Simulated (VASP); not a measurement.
# CrN (Pm-3m) in VASP: a series of runs

Runs on CrN. Level: PBE+U. Tasks: single point.

All numbers are computed with VASP 6.6.1; they aren't measurements. Logs are shortened: lines on timing, memory, paths and dates and some standing lists are left out, and cuts for length are marked.

## Step 1: The cell of the first run

Symmetry: Pm-3m, No. 221, cubic system. The conventional cell has a = 2.606 Å, b = 2.606 Å, c = 2.606 Å, α = 90.00°, β = 90.00°, γ = 90.00°. Cr (site symmetry m-3m) has 8 N at 2.26 Å and 6 Cr at 2.61 Å within 3.0 Å. Within 3.0 Å of N (site symmetry m-3m) lie 8 Cr at 2.26 Å and 6 N at 2.61 Å.

## Step 2: Single point, PBE+U, collinear spin, ferromagnetic start

Input file INCAR:

```
SYSTEM = CrN
  PREC = Accurate
  ENCUT = 600
  EDIFF = 1E-6
  ISMEAR = -1
  SIGMA = 0.05
  LREAL = .FALSE.
  LASPH = .TRUE.
  NELM = 200
  ALGO = Normal
  ISIF = 2
  LWAVE = .FALSE.
  LCHARG = .TRUE.
  ISPIN = 2
  MAGMOM = 3 0
  LORBIT = 11
  LMAXMIX = 4
  LDAU = .TRUE.
  LDAUTYPE = 2
  LDAUL = 2 -1
  LDAUU = 6 0
  LDAUJ = 0 0
  LDAUPRINT = 1
  GGA = PE
  LELF = .TRUE.
  LVHAR = .TRUE.
  NBANDS = 20
  GGA_COMPAT = .FALSE.
```

Input file KPOINTS:

```
regular mesh
0
G
  10 10 10
  0 0 0
```

Input file POSCAR:

```
CrN
1.0
    2.6064777300      0.0000000000      0.0000000000
    0.0000000000      2.6064777300      0.0000000000
    0.0000000000      0.0000000000      2.6064777300
Cr N
1 1
Direct
    0.0000000000      0.0000000000      0.0000000000
    0.5000000000      0.5000000000      0.5000000000
```

Potentials or basis: VASP PAW PBE potentials, release 64 (Cr_pv, N).

Launch:

```bash
> cat potpaw_PBE.64/Cr_pv/POTCAR potpaw_PBE.64/N/POTCAR > POTCAR
> mpirun -np 1 vasp_std > vasp.out
```

OUTCAR:

```text
SYSTEM = CrN
   PREC = Accurate
   ENCUT = 600
   EDIFF = 1E-6
   ISMEAR = -1
   LREAL = .FALSE.
   LASPH = .TRUE.
   NELM = 200
   ISIF = 2
   ISPIN = 2
   LORBIT = 11
   GGA = PE

 ion  position               nearest neighbor table
   1  0.000  0.000  0.000-   2 2.26   2 2.26   2 2.26   2 2.26   2 2.26   2 2.26   2 2.26   2 2.26

   2  0.500  0.500  0.500-   1 2.26   1 2.26   1 2.26   1 2.26   1 2.26   1 2.26   1 2.26   1 2.26

  LATTYP: Found a simple cubic cell.
 ALAT       =     2.6064777300

  Lattice vectors:

 A1 = (   2.6064777300,   0.0000000000,   0.0000000000)
 A2 = (   0.0000000000,   2.6064777300,   0.0000000000)
 A3 = (   0.0000000000,   0.0000000000,   2.6064777300)

Analysis of symmetry for initial positions (statically):
=====================================================================
 Subroutine PRICEL returns:
 Original cell was already a primitive cell.

 Routine SETGRP: Setting up the symmetry group for a
 simple cubic supercell.

 Subroutine GETGRP returns: Found 48 space group operations
 (whereof 48 operations were pure point group operations)
 out of a pool of 48 trial point group operations.

The static configuration has the point symmetry O_h .

Analysis of symmetry for dynamics (positions and initial velocities):
=====================================================================
 Subroutine PRICEL returns:
 Original cell was already a primitive cell.

 Routine SETGRP: Setting up the symmetry group for a
 simple cubic supercell.

 Subroutine GETGRP returns: Found 48 space group operations
 (whereof 48 operations were pure point group operations)
 out of a pool of 48 trial point group operations.

The dynamic configuration has the point symmetry O_h .

Analysis of structural, dynamic, and magnetic symmetry:
=====================================================================
 Subroutine PRICEL returns:
 Original cell was already a primitive cell.

 Routine SETGRP: Setting up the symmetry group for a
 simple cubic supercell.

 Subroutine GETGRP returns: Found 48 space group operations
 (whereof 48 operations were pure point group operations)
 out of a pool of 48 trial point group operations.

The overall configuration has the point symmetry O_h .

 Subroutine INISYM returns: Found 48 space group operations
 (whereof 48 operations are pure point group operations),
 and found     1 'primitive' translations

----------------------------------------------------------------------------------------

                                     Primitive cell

  volume of cell :      17.7077

  direct lattice vectors                    reciprocal lattice vectors
     2.606477730  0.000000000  0.000000000     0.383659522  0.000000000  0.000000000
     0.000000000  2.606477730  0.000000000     0.000000000  0.383659522  0.000000000
     0.000000000  0.000000000  2.606477730     0.000000000  0.000000000  0.383659522

  length of vectors
     2.606477730  2.606477730  2.606477730     0.383659522  0.383659522  0.383659522

  position of ions in fractional coordinates (direct lattice)
     0.000000000  0.000000000  0.000000000
     0.500000000  0.500000000  0.500000000

  ion indices of the primitive-cell ions
   primitive index   ion index
                 1           1
                 2           2

----------------------------------------------------------------------------------------

 KPOINTS: regular mesh

Automatic generation of k-mesh.
 Grid dimensions read from file:
 generate k-points for:   10   10   10

 Generating k-lattice:
[... 62 lines left out ...]
   EDIFF  = 0.1E-05   stopping-criterion for ELM
   LREAL  =      F    real-space projection
   EDIFFG = 0.1E-04   stopping-criterion for IOM
   NSW    =      0    number of steps for IOM
   IBRION =     -1    ionic relax: 0-MD 1-quasi-New 2-CG
   NFREE  =      0    steps in history (QN), initial steepest desc. (CG)
   ISIF   =      2    stress and relaxation
   ISYM   =      2    0-nonsym 1-usesym 2-fastsym
   POTIM  = 0.5000    time-step for ionic-motion
   TEBEG  =    0.0;   TEEND  =   0.0 temperature during run
   PSTRESS=    0.0 pullay stress
   NELECT =      17.0000    total number of electrons
   NUPDOWN=      -1.0000    fix difference up-down
   EMIN   =  10.00;   EMAX   =-10.00  energy-range for DOS
   EFERMI =   0.00;   METHOD = LEGACY
   ISMEAR =    -1;   SIGMA  =   0.05  broadening in eV -4-tet -1-fermi 0-gaus
   EFERMI_NEDOS =   21; number of points for ismear=-14 and -15
   IALGO  =     38    algorithm
   IMIX   =      4    mixing-type and parameters
     AMIX     =   0.40;   BMIX     =  1.00
     AMIX_MAG =   1.60;   BMIX_MAG =  1.00
  volume/ion in A,a.u.               =       8.85        59.75
  Fermi-wavevector in a.u.,A,eV,Ry     =   1.614992  3.051893 35.486717  2.608200
  Thomas-Fermi vector in A             =   2.709812
   LORBIT       =     11    0 simple, 1 ext, 2 COOP (PROOUT), +10 PAW based schemes
 LDA+U is selected, type is set to LDAUTYPE =  2
   angular momentum for each species LDAUL =     2   -1
   U (eV)           for each species LDAUU =   6.0  0.0
   J (eV)           for each species LDAUJ =   0.0  0.0
   GGA     = PE    functional components
   LHFCALC =     F    Hartree Fock is set to
   AEXX    =    0.0000 exact exchange contribution
   IVDW    =     0    specifies the selected vdW correction
   LEPSILON=     F    determine dielectric tensor
   LRPA    =     F    only Hartree local field effects (RPA)
 spin polarized calculation
  energy-cutoff  :      600.00
  volume of cell :       17.71
 maximum number of plane-waves:       624
 NGX is ok and might be reduce to    24
   NGX = 11   NGY = 11   NGZ = 11

atom =   1  type =  1  l = 2

 onsite density matrix

spin component  1

  0.7051 -0.0000  0.0000 -0.0000  0.0000
 -0.0000  0.7051 -0.0000 -0.0000  0.0000
  0.0000 -0.0000  0.9160 -0.0000  0.0000
 -0.0000 -0.0000 -0.0000  0.7051 -0.0000
  0.0000  0.0000  0.0000 -0.0000  0.9160

spin component  2

  0.0905  0.0000 -0.0000  0.0000 -0.0000
  0.0000  0.0905 -0.0000  0.0000  0.0000
 -0.0000 -0.0000  0.0224  0.0000  0.0000
  0.0000  0.0000  0.0000  0.0905 -0.0000
 -0.0000  0.0000  0.0000 -0.0000  0.0224

 occupancies and eigenvectors

  o =  0.0224  v =  0.0000  0.0000  0.0000  0.0000  0.0000 -0.0000  0.0000  0.0114 -0.0000 -0.9999      0.0000  0.0000  0.0000  0.0000  0.0000  0.0000  0.0000  0.0000  0.0000  0.0000
  o =  0.0224  v =  0.0000  0.0000  0.0000  0.0000  0.0000  0.0000  0.0000  0.9999 -0.0000  0.0114      0.0000  0.0000  0.0000  0.0000  0.0000  0.0000  0.0000  0.0000  0.0000  0.0000
  o =  0.0905  v =  0.0000  0.0000  0.0000  0.0000  0.0000  0.0085 -0.9969  0.0000 -0.0785 -0.0000      0.0000  0.0000  0.0000  0.0000  0.0000  0.0000  0.0000  0.0000  0.0000  0.0000
  o =  0.0905  v =  0.0000  0.0000  0.0000  0.0000  0.0000  0.3645  0.0762 -0.0000 -0.9281 -0.0000      0.0000  0.0000  0.0000  0.0000  0.0000  0.0000  0.0000  0.0000  0.0000  0.0000
  o =  0.0905  v =  0.0000  0.0000  0.0000  0.0000  0.0000  0.9312 -0.0207  0.0000  0.3640 -0.0000      0.0000  0.0000  0.0000  0.0000  0.0000  0.0000  0.0000  0.0000  0.0000  0.0000
  o =  0.7051  v =  0.0000 -0.8975  0.0000 -0.4410  0.0000  0.0000  0.0000  0.0000  0.0000  0.0000      0.0000  0.0000  0.0000  0.0000  0.0000  0.0000  0.0000  0.0000  0.0000  0.0000
  o =  0.7051  v =  1.0000  0.0000  0.0000  0.0000  0.0000  0.0000  0.0000  0.0000  0.0000  0.0000      0.0000  0.0000  0.0000  0.0000  0.0000  0.0000  0.0000  0.0000  0.0000  0.0000
  o =  0.7051  v =  0.0000  0.4410 -0.0000 -0.8975 -0.0000  0.0000  0.0000  0.0000  0.0000  0.0000      0.0000  0.0000  0.0000  0.0000  0.0000  0.0000  0.0000  0.0000  0.0000  0.0000
  o =  0.9160  v =  0.0000  0.0000  0.9597 -0.0000 -0.2811  0.0000  0.0000  0.0000  0.0000  0.0000      0.0000  0.0000  0.0000  0.0000  0.0000  0.0000  0.0000  0.0000  0.0000  0.0000
  o =  0.9160  v =  0.0000 -0.0000 -0.2811 -0.0000 -0.9597  0.0000  0.0000  0.0000  0.0000  0.0000      0.0000  0.0000  0.0000  0.0000  0.0000  0.0000  0.0000  0.0000  0.0000  0.0000

 number of electron      17.0000005 magnetization       3.0118059

 Free energy of the ion-electron system (eV)
  ---------------------------------------------------
  ext. energy  EPLUGINS =         0.00000000
  ---------------------------------------------------
  free energy    TOTEN  =       -12.84264387 eV

  energy without entropy =      -12.83504780  energy(sigma->0) =      -12.83884584

 E-fermi :   9.8563     XC(G=0): -13.3405

 val. band max:        9.8533477996   @ k =   0.3000   0.3000   0.1000
 cond. band min:       9.8945996931   @ k =   0.5000   0.5000   0.2000
 fundamental gap:      0.0412518935
 Fermi energy:         9.8562517247

 spin component 1

 k-point     1 :       0.0000    0.0000    0.0000
  band No.  band energies     occupation
      1     -33.7256      1.00000
      2     -33.7256      1.00000
      3     -33.7256      1.00000
      4      -6.4203      1.00000
      5       4.1280      1.00000
      6       4.1281      1.00000
[... 1097 lines left out ...]
     19      36.3434      0.00000
     20      39.8914      0.00000

 [... further k-points ...]

------------------------ aborting loop because EDIFF is reached ----------------------------------------

  FORCE on cell =-STRESS in cart. coord.  units (eV):
  Direction    XX          YY          ZZ          XY          YZ          ZX
  --------------------------------------------------------------------------------------
  -------------------------------------------------------------------------------------
  Total        2.9524140      2.9524140      2.9524140      0.0000000     -0.0000000      0.0000000
  in kB      267.1319220    267.1319220    267.1319220      0.0000000     -0.0000000      0.0000000
  external PRESSURE =     267.1319220 kB  Pullay stress =       0.0000000 kB

 VOLUME and BASIS-vectors are now :
 -----------------------------------------------------------------------------
  energy-cutoff  :      600.00
  volume of cell :       17.71
      direct lattice vectors                 reciprocal lattice vectors
     2.606477730  0.000000000  0.000000000     0.383659522  0.000000000  0.000000000
     0.000000000  2.606477730  0.000000000     0.000000000  0.383659522  0.000000000
     0.000000000  0.000000000  2.606477730     0.000000000  0.000000000  0.383659522

 POSITION                                       TOTAL-FORCE (eV/Angst)
 -----------------------------------------------------------------------------------
      0.00000      0.00000      0.00000         0.000000      0.000000      0.000000
      1.30324      1.30324      1.30324         0.000000      0.000000      0.000000
 -----------------------------------------------------------------------------------
    total drift:                                0.000000      0.000000     -0.000000

  FREE ENERGIE OF THE ION-ELECTRON SYSTEM (eV)
  ---------------------------------------------------
  free  energy   TOTEN  =       -12.8426438736 eV

  energy  without entropy=      -12.8350478000  energy(sigma->0) =      -12.83884584

 total charge

# of ion       s       p       d       tot
------------------------------------------
    1        0.259   6.274   4.233  10.766
    2        1.279   2.362   0.000   3.641
--------------------------------------------------
tot          1.538   8.635   4.233  14.407

 magnetization (x)

# of ion       s       p       d       tot
------------------------------------------
    1        0.040   0.042   3.617   3.699
    2       -0.016  -0.612   0.000  -0.627
--------------------------------------------------
tot          0.025  -0.570   3.617   3.072
```

It took 37 s on 1 thread of Intel Xeon (Emerald Rapids), shared host; peak memory 0.18 GiB.

What came out:

| Property | Result |
| --- | --- |
| Free energy | -12.8426 eV |
| Pressure | 26.7 GPa |
| Band gap on the k mesh | zero (filled and empty bands overlap) |
| Net moment | 3.01 μB per cell |
| Site moments | Cr +3.70; N -0.63 μB |
| Valence electrons inside the program's atomic spheres | Cr 10.77; N 3.64 |

Eigenvalues of the final occupation matrices:
```
    site  spin  trace               eigenvalues
site 1 d     1   3.95  0.71 0.71 0.71 0.92 0.92
site 1 d     2   0.32  0.02 0.02 0.09 0.09 0.09
```

Caveat: the cell stands under pressure; a cell with one magnetic atom can't hold antiferromagnetic order, which such compounds often take. The state reached can hang on the start; a lower one may exist.

(Continued in part 2 of 2.)

The gap in the log of VASP goes by the Fermi energy; the results here count the filled bands.